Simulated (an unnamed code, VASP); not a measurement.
# Zr3N2O2: VASP beside the unnamed code

Aim: how closely do two programs agree when they are given the same cell, functional and k mesh? Of the first pair: The structure shown is the start of the unnamed-code relaxation below; VASP solves that cell, so the two are compared at the walk's first step.

Program: the unnamed code. Level of theory: plane waves, with VASP 6.6.1 beside it; PBE. Results are calculated unless marked as measured.

## 1. The starting structure

The cell holds 7 atoms: 2 O, 3 Zr and 2 N. Cell: a = 3.300 Å, b = 3.300 Å, c = 21.700 Å, α = 90.0°, β = 90.0°, γ = 120.0°. It derives from Zr3N2. Kind MXene sheet; termination O; lattice typed, then relaxed in the plane. Vacuum lies along c.

## 2. The unnamed code: relaxation, PBE

The unnamed code runs on its default PAW (the set named soft_2) files.

The two programs are compared at the cell with which this relaxation starts, whose forces are those of its first step.

The input, input.yaml:

```yaml
crystal:
  lattice:
    - [3.3, 0.0, 0.0]
    - [-1.65, 2.8578838325, 0.0]
    - [0.0, 0.0, 21.7]
  atoms:
    - { symbol: O, position: [0.666666667, 0.333333333, 0.65437788] }
    - { symbol: Zr, position: [0.333333333, 0.666666667, 0.610599078] }
    - { symbol: "N", position: [0.0, 0.0, 0.555299539] }
    - { symbol: Zr, position: [0.666666667, 0.333333333, 0.5] }
    - { symbol: "N", position: [0.333333333, 0.666666667, 0.444700461] }
    - { symbol: Zr, position: [0.0, 0.0, 0.389400922] }
    - { symbol: O, position: [0.666666667, 0.333333333, 0.34562212] }
kpoints:
  mp_grid: { grid: [12, 12, 1] }
scf:
  occupations: { method: fermi_dirac, width: 0.05 }
  n_extra_bands: 8
hamiltonian:
  xc: pbe
  pseudopotentials: { kind: paw }
output:
  forces: true
  write_potential: true
  volumetric_format: []
relax:
  f_tol: 0.03
  max_steps: 45
  cell: { fix: [c, alpha, beta] }
```

Run with:

```sh
> dft run input.yaml --threads 4 --pin off --max-ram 6144MiB --backend cpu --events-out ev --progress --plain --runs-dir out
```

Numbers of over 12 decimals in the logs are rounded to 6 here.

Output:

```text
scf.n_extra_bands = 8 over 29 filled bands (N_el = 58.0): the run solves 37 bands
Engine: dft, aarch64-unknown-linux-gnu
Pseudopotentials: kind: paw
Pseudopotential: O, paw, valence charge 6, recommended cutoff 420 eV (normal), O.paw
Pseudopotential: Zr, paw, valence charge 12, recommended cutoff 420 eV (normal), Zr.paw
Pseudopotential: N, paw, valence charge 5, recommended cutoff 420 eV (normal), N.paw
Functional definition: PBE
  parameter kappa = 0.804
  parameter beta = 0.066725
  exchange = pbe_x(kappa = kappa, mu = beta*pi^2/3)
  correlation = pbe_c(beta = beta)
Crystal: 7 atoms, lattice volume = 204.653 Å³
Basis set: ecut = 420 eV, 4057 PW (Γ), exchange–correlation on 48×48×300 points (8 copies of the dense FFT grid, shifted against one another)
Bands: 37, of which v1, the nominal top of the filled ones, is band 29 counted from 1 (28 counted from 0)
Symmetry: 12 space group operations
Space group: P-3m1 (ITA 164), of the structure as read, at distance tolerance 5.9e-5 Å
k-points: 19 of 144
Non-local potential: O, projectors of the file, l = 0: 2, l = 1: 2, l = 2: 1
Non-local potential: Zr, projectors of the file, l = 0: 3, l = 1: 2, l = 2: 2, l = 3: 2
Non-local potential: N, projectors of the file, l = 0: 2, l = 1: 2, l = 2: 1
PAW form: soft (Blöchl's): semilocal exchange-correlation on the pseudo side does not see the compensation charge
PAW one-centre angular grid: O, 110 points (default); XC on 64 Gauss nodes
PAW one-centre angular grid: Zr, 590 points (default); XC on 64 Gauss nodes
PAW one-centre angular grid: N, 110 points (default); XC on 64 Gauss nodes
Initial density: superposition of atomic densities (neutral atoms: chi_scale 0, normalization atom), corrected by the library's trained network
Initial wavefunctions: pseudopotential atomic-orbital guess
Functional: x = pbe(κ = 0.804, μ = 0.219515), c = pbe(β = 0.066725)
SCF iter   1: F=—  HF=-14465.095031 eV  |F-HF|=—  |Δ(HF+E_count)|=         —  Δρ=3.54e-3  dr2=2.77e-2  ethr=1.77e-3  ⟨swp⟩=7.6  Hψ=3371  notcnv=0  defer=2
preconditioner: auto → LDOS  [metal: Δε(μ)=0.092 eV  Ē_g=17.058 eV  σ=0.050 eV  W_gap=0.43  n_scr=20 (ndim 8)  ℏωp=18.7 eV  f_vac=0.578  D(μ)=1.54/eV (n_scr^D=8)  β→1.0]
SCF iter   2: F=—  HF=-14465.096085 eV  |F-HF|=—  |Δ(HF+E_count)|=   1.05e-3  Δρ=3.65e-3  dr2=2.73e-2  ethr=4.78e-5  ⟨swp⟩=3.6  Hψ=1793  notcnv=0  defer=41
SCF iter   3: F=—  HF=-14465.090950 eV  |F-HF|=—  |Δ(HF+E_count)|=   5.14e-3  Δρ=6.48e-4  dr2=7.88e-4  ethr=4.71e-5  ⟨swp⟩=2.0  Hψ=1088  notcnv=0  defer=41
SCF iter   4: F=—  HF=-14465.090930 eV  |F-HF|=—  |Δ(HF+E_count)|=   1.92e-5  Δρ=2.05e-4  dr2=7.99e-5  ethr=1.36e-6  ⟨swp⟩=2.6  Hψ=1091  notcnv=0  defer=41
SCF iter   5: F=—  HF=-14465.090741 eV  |F-HF|=—  |Δ(HF+E_count)|=   1.90e-4  Δρ=5.26e-5  dr2=7.19e-6  ethr=1.38e-7  ⟨swp⟩=2.6  Hψ=1105  notcnv=0  defer=41
SCF iter   6: F=—  HF=-14465.090742 eV  |F-HF|=—  |Δ(HF+E_count)|=   1.12e-6  Δρ=1.48e-5  dr2=3.23e-7  ethr=1.24e-8  ⟨swp⟩=2.2  Hψ=1050  notcnv=0  defer=41
SCF iter   7: F=-14465.090743 eV  HF=-14465.090742 eV  |F-HF|=1.90e-7  |Δ(HF+E_count)|=   5.22e-7  Δρ=3.62e-6  dr2=1.61e-8  ethr=1.72e-10  ⟨swp⟩=12.0  Hψ=6008  notcnv=0
SCF 1 converged in 7 iterations: F = -14465.090743 eV  dr2 = 1.61e-8
  greatest PAW one-centre occupation: 0.996 electrons in one spin orbital (limit 2), on the Zr atom at site 3 (counted from 0), in its partial waves of l = 0
relax step   1: F+E_penalty+E_count = -14465.09074261 eV  Δ(F+E_penalty+E_count) = +0.000e0 eV  max|allowed force component| = 2.125e0 eV/Å  Δτ_max = 0.0000 Å  P = +4.496 GPa  Ω = 204.653 Å³  fix = [c, alpha, beta]  reactions: c +10.028 GPa  (7 SCF iters, dr2 threshold 1.00e-7 eV, accepted)
[...]
relax step   8: F+E_penalty+E_count = -14465.75814252 eV  Δ(F+E_penalty+E_count) = -2.026e-4 eV  max|allowed force component| = 4.057e-4 eV/Å  Δτ_max = 0.0008 Å  P = -0.003 GPa  Ω = 199.990 Å³  energy of the carried Pulay correction = +1.699e-4 eV  fix = [c, alpha, beta]  reactions: c -0.005 GPa  (5 SCF iters, dr2 threshold 1.39e-8 eV, accepted)
[...]
relax step   9: F+E_penalty+E_count = -14465.75796545 eV  Δ(F+E_penalty+E_count) = +1.771e-4 eV  max|allowed force component| = 4.169e-4 eV/Å  Δτ_max = 0.0000 Å  P = -0.004 GPa  Ω = 199.990 Å³  fix = [c, alpha, beta]  reactions: c -0.005 GPa  stress off target by 3.71e-3 GPa on what of the cell is left free  SCF on the basis re-selected at this cell (its energy is not comparable with the rows above)  (5 SCF iters)
basis re-selected at this cell: Δ(F+E_penalty+E_count) = +1.771e-4 eV, ΔP = -0.001 GPa vs the last step (what re-selecting the basis moved, of the pressure what is left beyond the Pulay correction that the steps carried, after the strain that the cell walked since its last selection, with what the two solves' SCF thresholds leave and, on support functions, any second-order correction that the steps lacked; it is no m [...]
WARN: The output density's exchange-correlation potential varies sharply where the density is thin. Do not read a vacuum level from v_tot or v_xc, or from such a field of the output density. On a cell that repeats whose density bears no net charge and no dipole along the vacuum's axis use v_es (v_loc + v_h of the components); under efield.dipole_correction with no amplitude use v_es + v_field, which holds any externa [...]
SCF converged after 5 iterations
Free energy (F): -14465.757965 eV
Harris-Foulkes:  -14465.757965 eV  (|F-HF|=3.64e-12)
Internal energy: -14465.744009 eV  (E = F + TS)
E sigma→0 (E₀):  -14465.750987 eV
Entropy (-TS):   -0.013957 eV (-1.994 meV/atom)
Fermi energy:    3.997711 eV
--- Per-component energies (eV) ---
  E_band       = -832.530791
  E_kinetic    = 1618.964558
  E_local      = -45908.497055  (includes V_loc(G=0)·N_el)
  E_nonlocal   = 417.832198
  E_hartree    = 22153.694779
  E_xc         = -758.941630
  E_vxc        = -922.095176  (∫ρ·V_xc dr)
  E_paw        = -9429.344605  (= ΣΔE_a)
  E_vpaw       = -346.129619  (= ΣTr[D̂ρ^β])
  E_aug_tail   = 0.005188  (compensation charges beyond the density's cutoff)
  E_ewald      = 17440.542559
  E_smearing   = -0.013957  (= −TS)
  E_closure    = -0.000000  (closes the sum)
  Σ components = -14465.757965   (vs F -14465.757965, Δ=0.00e0)
--- Forces (eV/Å), atoms counted from 1 ---
  atom   1  O      0.00000000    -0.00000000    -0.00041693
  atom   2  Zr     0.00000000    -0.00000000    -0.00034674
  atom   3  N      0.00000000     0.00000000     0.00001736
  atom   4  Zr    -0.00000000     0.00000000     0.00000000
  atom   5  N     -0.00000000    -0.00000000    -0.00001736
  atom   6  Zr     0.00000000     0.00000000     0.00034674
  atom   7  O      0.00000000     0.00000000     0.00041693
  max |Σ_I F_I| component: 2.72e-17 eV/Å
--- Stress (GPa, compression-positive) ---
       -0.003714       0.000000       0.000000
       -0.000000      -0.003714      -0.000000
        0.000000      -0.000000      -0.004986
  P = ⅓ Tr σ = -0.0041 GPa (-0.041 kbar)
--- Band table (eV; the first three rows and the last of 19) ---
  k-point 0: bands = [... 25 lower, 0.7347, 1.0369, 1.0369, 3.9894, 4.0662, 4.0662, 5.0924, 5.0924, ... 4 higher]
  k-point 1: bands = [... 25 lower, 0.6082, 0.8478, 0.8657, 3.7689, 4.2367, 4.2781, 5.1427, 5.2013, ... 4 higher]
  k-point 2: bands = [... 25 lower, 0.0632, 0.5432, 0.7334, 3.2827, 4.6419, 4.7238, 4.9077, 5.6184, ... 4 higher]
  k-point 18: bands = [... 25 lower, -0.3745, -0.3744, -0.1991, 4.6438, 4.6438, 5.5749, 5.7035, 5.7035, ... 4 higher]
--- Relaxed structure (7 steps of the walk, 7 accepted, 2 SCFs on fresh bases) ---
  F+E_penalty+E_count = -14465.75796545 eV   max|allowed force component| = 4.169e-4 eV/Å   (the final SCF, on the basis selected at the relaxed cell)
  cell:  # Å, volume = 199.9899 Å³
    - [3.262187, 0.0, 0]
    - [-1.631093, 2.825136, 0]
    - [0, 0, 21.7]
  atoms:
    - { symbol: O, position: [0.666667, 0.333333, 0.667253] }
    - { symbol: Zr, position: [0.333333, 0.666667, 0.622880] }
    - { symbol: N, position: [1.6286884772467997e-17, -2.9077269684870345e-17, 0.563935] }
    - { symbol: Zr, position: [0.666667, 0.333333, 0.500000] }
    - { symbol: N, position: [0.333333, 0.666667, 0.436065] }
    - { symbol: Zr, position: [6.107009922152973e-18, -2.9077269684870345e-17, 0.377120] }
    - { symbol: O, position: [0.666667, 0.333333, 0.332747] }
```

Wall time 25 s (4 threads of Arm Neoverse V1, shared host); peak memory 0.64 GiB.

Reading the cycles: dr2 is the Hartree energy of the density residual (eV), the measure of convergence; HF is the Harris–Foulkes estimate of the energy, which meets the free energy F at convergence.

## 3. VASP: single point, PBE, start cell, pair 1

The same cell, functional, mesh and smearing now go to VASP, with its own data sets.

Lines of VASP's logs that name or quote its potential files are left out.

The input, INCAR:

```
SYSTEM = Zr3N2O2
PREC = Accurate
ENCUT = 520
EDIFF = 1E-06
NELM = 120
ISMEAR = -1
SIGMA = 0.05
LREAL = .FALSE.
ALGO = Normal
GGA = PE
NBANDS = 36
LASPH = .TRUE.
LORBIT = 11
LWAVE = .FALSE.
LCHARG = .FALSE.
ISIF = 2
GGA_COMPAT = .FALSE.
KPAR = 2
```

The input, POSCAR:

```
Zr3N2O2
1.0
    3.3000000000      0.0000000000      0.0000000000
   -1.6500000000      2.8578840000      0.0000000000
    0.0000000000      0.0000000000     21.7000000000
O Zr N
2 3 2
Direct
    0.6666666667      0.3333333333      0.6543778802
    0.6666666667      0.3333333333      0.3456221198
    0.3333333333      0.6666666667      0.6105990783
    0.6666666667      0.3333333333      0.5000000000
    0.0000000000      0.0000000000      0.3894009217
    0.0000000000      0.0000000000      0.5552995392
    0.3333333333      0.6666666667      0.4447004608
```

The input, KPOINTS:

```
Automatic mesh
0
Gamma
12 12 1
0 0 0
```

PAW data sets: O, Zr_sv and N (PBE family, release 64).

Run with:

```sh
> mpirun -np 2 vasp_std
```

Output:

```text
[banner, memory and clock lines left out]
running    2 mpi-ranks, on    1 nodes
 distrk:  each k-point on    1 cores,    2 groups
 distr:  one band on    1 cores,    1 groups

 POSCAR found type information on POSCAR O ZrN
 POSCAR found :  3 types and       7 ions
 LDA part: xc-table for (Slater+PW92), standard interpolation
 POSCAR, INCAR and KPOINTS ok, starting setup
 FFT: planning ... GRIDC
 FFT: planning ... GRID_SOFT
 FFT: planning ... GRID
 WAVECAR not read
 entering main loop
       N       E                     dE             d eps       ncg     rms          rms(c)
DAV:   1     0.644398441824E+03    0.64440E+03   -0.30741E+04  1504   0.147E+03
DAV:   2    -0.151565182507E+02   -0.65955E+03   -0.64834E+03  1732   0.431E+02
DAV:   3    -0.756418038844E+02   -0.60485E+02   -0.59982E+02  1880   0.119E+02
DAV:   4    -0.807404108204E+02   -0.50986E+01   -0.50912E+01  2464   0.302E+01
DAV:   5    -0.809524180993E+02   -0.21201E+00   -0.21199E+00  1952   0.490E+00    0.427E+01
DAV:   6    -0.681935255783E+02    0.12759E+02   -0.79522E+01  1600   0.445E+01    0.185E+01
DAV:   7    -0.680429361071E+02    0.15059E+00   -0.78819E+00  1984   0.138E+01    0.101E+01
DAV:   8    -0.679678020862E+02    0.75134E-01   -0.96907E-01  1872   0.560E+00    0.126E+00
DAV:   9    -0.679503049447E+02    0.17497E-01   -0.16781E-01  2056   0.233E+00    0.725E-01
DAV:  10    -0.679469092617E+02    0.33957E-02   -0.21472E-02  1656   0.968E-01    0.440E-01
DAV:  11    -0.679451015101E+02    0.18078E-02   -0.75785E-03  1852   0.462E-01    0.141E-01
DAV:  12    -0.679448766197E+02    0.22489E-03   -0.80815E-04  1792   0.156E-01    0.613E-02
DAV:  13    -0.679450721443E+02   -0.19552E-03   -0.12095E-03  1764   0.128E-01    0.276E-02
DAV:  14    -0.679454756022E+02   -0.40346E-03   -0.11260E-04  1864   0.490E-02    0.301E-02
DAV:  15    -0.679458527716E+02   -0.37717E-03   -0.98161E-05  1536   0.320E-02    0.636E-03
DAV:  16    -0.679458941953E+02   -0.41424E-04   -0.92251E-06  1464   0.146E-02    0.403E-03
DAV:  17    -0.679459582041E+02   -0.64009E-04   -0.22105E-05  1308   0.121E-02    0.288E-03
DAV:  18    -0.679460097359E+02   -0.51532E-04   -0.39585E-06  1272   0.855E-03    0.276E-03
DAV:  19    -0.679460583951E+02   -0.48659E-04   -0.36909E-06  1304   0.686E-03    0.163E-03
DAV:  20    -0.679460859082E+02   -0.27513E-04   -0.14070E-06  1216   0.399E-03    0.129E-03
DAV:  21    -0.679460981377E+02   -0.12230E-04   -0.42924E-07  1032   0.248E-03    0.594E-04
DAV:  22    -0.679461019491E+02   -0.38113E-05   -0.13644E-07   912   0.118E-03    0.293E-04
DAV:  23    -0.679461034295E+02   -0.14805E-05   -0.10824E-07   932   0.836E-04    0.826E-05
DAV:  24    -0.679461035840E+02   -0.15445E-06   -0.20174E-08   900   0.445E-04
   1 F= -.67946104E+02 E0= -.67939574E+02  d E =-.130593E-01
```

Hardware: 2 MPI ranks of Intel Xeon Platinum 8488C (Sapphire Rapids), shared host.

(Part 1 of 2 ends here.)

[Lines on the potential files, build, host, timing and source positions are cut from VASP's logs without a mark.]

[Logs are printed without paths, hosts, clocks, repeated set-up lines and the standing remarks that a program may print on its own settings, such as how far it seeks lower states.]

[Hosts, paths, dates, database ids (printed as entryN), source tags and the programs' standing remarks are cut or masked in the printed files.]

[VASP runs that did not converge can be left out without a line of their own.]
